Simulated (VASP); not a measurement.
# CaSi2Au2 (P-3m1) in VASP: relaxation of cell and atoms with PBEsol

Aim: the relaxation of cell and atoms of CaSi2Au2 with PBEsol.

Everything below comes from runs of VASP 6.6.1. Logs are shortened: lines on timing, memory, paths and dates and some standing lists are left out, and cuts for length are marked.

**1. The cell of the first run**

The structure is trigonal, space group P-3m1 (No. 164). Conventional cell: a = 3.889 Å, b = 3.889 Å, c = 8.836 Å, α = 90.00°, β = 90.00°, γ = 120.00°. Within 4.0 Å of Ca (site symmetry -3m) lie 2 Au at 3.05 Å and 6 Si at 3.13 Å and 6 Ca at 3.89 Å. Within 3.2 Å of Si (site symmetry 3m) lie 3 Au at 2.41 Å and 3 Ca at 3.13 Å. Within 3.2 Å of Au (site symmetry 3m) lie 3 Si at 2.41 Å and 1 Au at 2.74 Å and 1 Ca at 3.05 Å.

**2. Relaxation of cell and atoms, PBEsol**

INCAR

```
SYSTEM = CaSi2Au2
  ALGO = Fast
  EDIFF = 1E-6
  EDIFFG = -0.01
  ENCUT = 600
  GGA = PS
  IBRION = 2
  ISIF = 3
  ISMEAR = 0
  LASPH = .TRUE.
  LCHARG = .FALSE.
  LREAL = .FALSE.
  LWAVE = .FALSE.
  NELM = 60
  NSW = 100
  PREC = Accurate
  SIGMA = 0.1
```

KPOINTS

```
k-points
0
G
  12 12 4
  0 0 0
```

POSCAR

```
CaSi2Au2
1.0
    3.8892864411      0.0000000000      0.0000000000
   -1.9446432206      3.3682208606      0.0000000000
    0.0000000000      0.0000000000      8.8357764400
Ca Si Au
1 2 2
Direct
    0.0000000000      0.0000000000      0.0000000000
    0.3333333333      0.6666666667      0.2464502823
    0.6666666667      0.3333333333      0.7535497177
    0.0000000000      0.0000000000      0.3450198632
    0.0000000000      0.0000000000      0.6549801368
```

Potentials or basis: VASP PAW PBE potentials, release 64 (Ca_sv, Si, Au).

Run with:

```
> cat potpaw_PBE.64/Ca_sv/POTCAR potpaw_PBE.64/Si/POTCAR potpaw_PBE.64/Au/POTCAR > POTCAR
> mpirun -np 1 vasp_std > vasp.out
```

OUTCAR:

```text
SYSTEM = CaSi2Au2
   EDIFF = 1E-6
   EDIFFG = -0.01
   ENCUT = 600
   GGA = PS
   IBRION = 2
   ISIF = 3
   ISMEAR = 0
   LASPH = .TRUE.
   LREAL = .FALSE.
   NELM = 60
   NSW = 100
   PREC = Accurate

 ion  position               nearest neighbor table
   1  0.000  0.000  0.000-   4 3.05   5 3.05   2 3.13   3 3.13   3 3.13   2 3.13   3 3.13   2 3.13

   2  0.333  0.667  0.246-   4 2.41   4 2.41   4 2.41   1 3.13   1 3.13   1 3.13
   3  0.667  0.333  0.754-   5 2.41   5 2.41   5 2.41   1 3.13   1 3.13   1 3.13
   4  0.000  0.000  0.345-   2 2.41   2 2.41   2 2.41   5 2.74   1 3.05
   5  0.000  0.000  0.655-   3 2.41   3 2.41   3 2.41   4 2.74   1 3.05

  LATTYP: Found a hexagonal cell.
 ALAT       =     3.8892864411
 C/A-ratio  =     2.2718245554

  Lattice vectors:

 A1 = (   3.8892864411,   0.0000000000,   0.0000000000)
 A2 = (  -1.9446432206,   3.3682208606,   0.0000000000)
 A3 = (   0.0000000000,   0.0000000000,   8.8357764400)

Analysis of symmetry for initial positions (statically):
=====================================================================
 Subroutine PRICEL returns:
 Original cell was already a primitive cell.

 Routine SETGRP: Setting up the symmetry group for a
 hexagonal supercell.

 Subroutine GETGRP returns: Found 12 space group operations
 (whereof 12 operations were pure point group operations)
 out of a pool of 24 trial point group operations.

The static configuration has the point symmetry D_3d.

Analysis of symmetry for dynamics (positions and initial velocities):
=====================================================================
 Subroutine PRICEL returns:
 Original cell was already a primitive cell.

 Routine SETGRP: Setting up the symmetry group for a
 hexagonal supercell.

 Subroutine GETGRP returns: Found 12 space group operations
 (whereof 12 operations were pure point group operations)
 out of a pool of 24 trial point group operations.

The dynamic configuration has the point symmetry D_3d.

 Subroutine INISYM returns: Found 12 space group operations
 (whereof 12 operations are pure point group operations),
 and found     1 'primitive' translations

----------------------------------------------------------------------------------------

                                     Primitive cell

  volume of cell :     115.7485

[... 97 lines left out ...]
   NSW    =    100    number of steps for IOM
   IBRION =      2    ionic relax: 0-MD 1-quasi-New 2-CG
   NFREE  =      1    steps in history (QN), initial steepest desc. (CG)
   ISIF   =      3    stress and relaxation
   ISYM   =      2    0-nonsym 1-usesym 2-fastsym
   POTIM  = 0.5000    time-step for ionic-motion
   TEBEG  =    0.0;   TEEND  =   0.0 temperature during run
   PSTRESS=    0.0 pullay stress
   NELECT =      40.0000    total number of electrons
   NUPDOWN=      -1.0000    fix difference up-down
   EMIN   =  10.00;   EMAX   =-10.00  energy-range for DOS
   EFERMI =   0.00;   METHOD = LEGACY
   ISMEAR =     0;   SIGMA  =   0.10  broadening in eV -4-tet -1-fermi 0-gaus
   EFERMI_NEDOS =   21; number of points for ismear=-14 and -15
   IALGO  =     68    algorithm
   IMIX   =      4    mixing-type and parameters
     AMIX     =   0.40;   BMIX     =  1.00
     AMIX_MAG =   1.60;   BMIX_MAG =  1.00
  volume/ion in A,a.u.               =      23.15       156.22
  Fermi-wavevector in a.u.,A,eV,Ry     =   1.148832  2.170977 17.957165  1.319814
  Thomas-Fermi vector in A             =   2.285505
   LORBIT       =      0    0 simple, 1 ext, 2 COOP (PROOUT), +10 PAW based schemes
   GGA     = PS    functional components
   LHFCALC =     F    Hartree Fock is set to
   AEXX    =    0.0000 exact exchange contribution
   IVDW    =     0    specifies the selected vdW correction
   LEPSILON=     F    determine dielectric tensor
   LRPA    =     F    only Hartree local field effects (RPA)
 conjugate gradient relaxation of ions
 non-spin polarized calculation
 RMM-DIIS sequential band-by-band and
 Gauss-broadening in eV      SIGMA  =   0.10
  energy-cutoff  :      600.00
  volume of cell :      115.75
 maximum number of plane-waves:      3898
 NGX is ok and might be reduce to    32
   NGX = 15   NGY = 15   NGZ = 35

--------------------------------------- Ionic step        1  -------------------------------------------

 number of electron      40.0000002 magnetization

 Free energy of the ion-electron system (eV)
  ---------------------------------------------------
  ext. energy  EPLUGINS =         0.00000000
  ---------------------------------------------------
  free energy    TOTEN  =       -21.52423588 eV

  energy without entropy =      -21.50600011  energy(sigma->0) =      -21.51511800

------------------------ aborting loop because EDIFF is reached ----------------------------------------

  FORCE on cell =-STRESS in cart. coord.  units (eV):
  Direction    XX          YY          ZZ          XY          YZ          ZX
  --------------------------------------------------------------------------------------
  -------------------------------------------------------------------------------------
  Total       -0.0200137     -0.0200137     -0.0086514      0.0000000      0.0000000      0.0000000
  in kB       -0.2770274     -0.2770274     -0.1197514      0.0000000      0.0000000      0.0000000
  external PRESSURE =      -0.2246021 kB  Pullay stress =       0.0000000 kB
[... 104 lines left out ...]
--------------------------------------- Ionic step        4  -------------------------------------------

 number of electron      40.0000002 magnetization

 Free energy of the ion-electron system (eV)
  ---------------------------------------------------
  ext. energy  EPLUGINS =         0.00000000
  ---------------------------------------------------
  free energy    TOTEN  =       -21.52430450 eV

  energy without entropy =      -21.50603981  energy(sigma->0) =      -21.51517216

 E-fermi :   5.2237     XC(G=0):  -9.9628

 val. band max:        5.2008991891   @ k =   0.1667   0.0833   0.0000
 cond. band min:       5.2254573901   @ k =  -0.0833   0.3333   0.2500
 fundamental gap:      0.0245582010
 Fermi energy:         5.2237391851

 k-point     1 :       0.0000    0.0000    0.0000
  band No.  band energies     occupation
      1     -35.5096      2.00000
      2     -16.6611      2.00000
      3     -16.5700      2.00000
      4     -16.5700      2.00000
      5      -4.8222      2.00000
      6      -4.2767      2.00000
[... 637 lines left out ...]
     23       7.7061      0.00000
     24       8.2175      0.00000

 [... further k-points ...]
[... 5 lines left out ...]
  --------------------------------------------------------------------------------------
  -------------------------------------------------------------------------------------
  Total       -0.0059760     -0.0059760      0.0355501      0.0000000     -0.0000000     -0.0000000
  in kB       -0.0827995     -0.0827995      0.4925601      0.0000000     -0.0000000     -0.0000000
  external PRESSURE =       0.1089871 kB  Pullay stress =       0.0000000 kB
[... 20 lines left out ...]
  FREE ENERGIE OF THE ION-ELECTRON SYSTEM (eV)
  ---------------------------------------------------
  free  energy   TOTEN  =       -21.5243045046 eV

  energy  without entropy=      -21.5060398145  energy(sigma->0) =      -21.51517216

 reached required accuracy - stopping structural energy minimisation
```

CONTCAR:

```text
CaSi2Au2
   1.00000000000000
     3.8872923657876255    0.0000000000000295    0.0000000000000000
    -1.9436461829437612    3.3664939407223899   -0.0000000000000000
     0.0000000000000000    0.0000000000000000    8.8362393983406715
  Ca              Si              Au
     1     2     2
Direct
     1.0000000000000000    0.0000000000000000    0.0000000000000000
     0.3333333332999970    0.6666666667000030    0.2461698235632546
     0.6666666667000030    0.3333333332999970    0.7538301764367453
     1.0000000000000000    0.0000000000000000    0.3451345692130936
     0.0000000000000000    1.0000000000000000    0.6548654307869065

  0.00000000E+00  0.00000000E+00  0.00000000E+00
  0.00000000E+00  0.00000000E+00  0.00000000E+00
  0.00000000E+00  0.00000000E+00  0.00000000E+00
  0.00000000E+00  0.00000000E+00  0.00000000E+00
  0.00000000E+00  0.00000000E+00  0.00000000E+00
```

It took 15 min on 1 thread of Oxide Virtual Turin-like, shared host; peak memory 0.42 GiB.

What came out:

```
Free energy                            : -21.5243 eV
Relaxed volume                         : 23.13 Å³/atom
Relaxed cell                           : a = 3.887 Å, b = 3.887 Å, c = 8.836 Å, α = 90.00°, β = 90.00°, γ = 120.00°
Space group after relaxing (to 0.05 Å) : P-3m1 (No. 164)
Energy gained by relaxing              : 0.0 meV/atom
Ionic steps                            : 4
Pressure after relaxing                : 0.0 GPa
Largest force after relaxing           : 0.005 eV/Å
Band gap on the k mesh                 : zero (band 20 reaches 7.23 eV, above the bottom of band 21 at 4.63 eV)
```

Forces on the atoms (eV/Å):
```
Ca   0.000  0.000  0.000
Si   0.000  0.000 -0.005
Si   0.000  0.000  0.005
Au   0.000  0.000 -0.004
Au   0.000  0.000  0.004
```

Final structure:
```
Ca Si Au
1.0
     3.88729    0.00000    0.00000
    -1.94365    3.36649    0.00000
     0.00000    0.00000    8.83624
Ca Si Au
1 2 2
Direct
  0.00000 0.00000 0.00000
  0.33333 0.66667 0.24617
  0.66667 0.33333 0.75383
  0.00000 0.00000 0.34513
  0.00000 0.00000 0.65487
```

Levels at points of the mesh, in eV from the Fermi level:
```tsv
k point	band 17	band 18	band 19	band 20	band 21	band 22	band 23	band 24
(0.00, 0.00, 0.00)	-4.41	0.16	0.18	2.00	2.00	3.06	3.06	3.56
(0.50, 0.00, 0.00)	-3.88	-3.03	-1.53	-0.77	0.43	0.71	0.93	1.65
(0.00, 0.00, 0.50)	-3.43	-1.95	1.86	1.86	3.09	3.31	3.31	3.48
(0.50, 0.00, 0.50)	-4.20	-3.05	-1.00	-0.74	0.19	0.63	1.21	1.24
```

Caveat: the PAW data sets were made with another functional, which shifts forces and pressure a little; spin-orbit coupling is left out, which moves the levels of the heavy elements.
